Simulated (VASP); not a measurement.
The cell holds one Li (bcc) (111) slab, with vacuum along c, ions free to move until forces fall under 0.03 eV/Å, no reconstruction beyond this cell, dipole correction on.

Here is the system:

```yaml
crystal:
  lattice:
    - [4.84948, 0.00000, 0.00000]
    - [-2.42474, 4.19978, 0.00000]
    - [0.00000, 0.00000, 28.59682]
  atoms:
    - { symbol: Li, position: [0.66667, 0.33333, 0.27261] }
    - { symbol: Li, position: [0.33333, 0.66667, 0.31565] }
    - { symbol: Li, position: [0.00000, 0.00000, 0.33888] }
    - { symbol: Li, position: [0.66667, 0.33333, 0.37622] }
    - { symbol: Li, position: [0.33333, 0.66667, 0.41672] }
    - { symbol: Li, position: [0.00000, 0.00000, 0.44686] }
    - { symbol: Li, position: [0.66667, 0.33333, 0.48136] }
    - { symbol: Li, position: [0.33333, 0.66667, 0.51864] }
    - { symbol: Li, position: [0.00000, 0.00000, 0.55314] }
    - { symbol: Li, position: [0.66667, 0.33333, 0.58328] }
    - { symbol: Li, position: [0.33333, 0.66667, 0.62378] }
    - { symbol: Li, position: [0.00000, 0.00000, 0.66112] }
    - { symbol: Li, position: [0.66667, 0.33333, 0.68435] }
    - { symbol: Li, position: [0.33333, 0.66667, 0.72739] }
```

Calculation: PBE GGA, VASP's PBE PAW potentials (set 64) (plane waves; VASP). Settings: 450 eV cut-off, 7×7×1 Γ-centred mesh, first-order Methfessel-Paxton smearing of 0.10 eV, potentials Li_sv.

Slab and bulk use different k-meshes, so the surface energy is good to a few per cent at best.

**Question.** Predict its surface energy, work function, band gap (on the k-mesh).

**Answer.** 
```json
{
 "surface_energy": "34 meV/Å²",
 "work_function": "2.77 eV",
 "band gap (on the k-mesh)": "none (metal, semimetal or under 0.01 eV)"
}
```

The cell is a thin slab with vacuum, built from Li (bcc): (111) face.
